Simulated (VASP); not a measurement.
```
Er
1.0
    1.82698    -2.99198     0.00000
    1.82698     2.99198     0.00000
    0.00000     0.00000     5.72536
Er
2
Direct
  0.33333   0.66667   0.25000
  0.69315   0.35982   0.75000
```

The base run (VASP): PBE GGA, plane waves, VASP's PBE PAW potentials (set 64). Settings: 400 eV cut-off, 11×11×6 Γ-centred mesh, first-order Methfessel-Paxton smearing of 0.10 eV, potentials Er_3.

The 4f electrons are frozen in the core of the lanthanide potential, so the 4f levels and their magnetism are missing.

One setting is varied; ΔE counts from the base run. The base run took about 2 core-minutes. The timings are rough (shared machines, no repeats); factors under 2 mean little.

Pressures at a finite cut-off, here 400 eV, hold a Pulay part, which wasn't tested here.

| setting | cost over the base run | electronic steps | ΔE (meV/atom) | pressure (GPa) |
|---|---|---|---|---|
| base run | reference | 11 | 0.0 | -0.61 |
| SYMPREC = 1E-3 | within a factor of 2 | 11 | 0.0 | -0.61 |
| ISYM = 1 | within a factor of 2 | 11 | 0.0 | -0.61 |
| ISYM = 0 | about 2 times | 12 | 0.0 | -0.63 |
| ISYM = -1 | [?] | 11 | 0.0 | -0.61 |

Problem. What belongs in the gaps?

Solution. 
- ISYM = -1, cost over the base run: about 3 times

Left out are runs that failed, have no time on record or changed the cell.

The crystal is elemental Er, a metal, in the hcp structure. The cell was not relaxed at this level, it is distorted from the ideal structure.
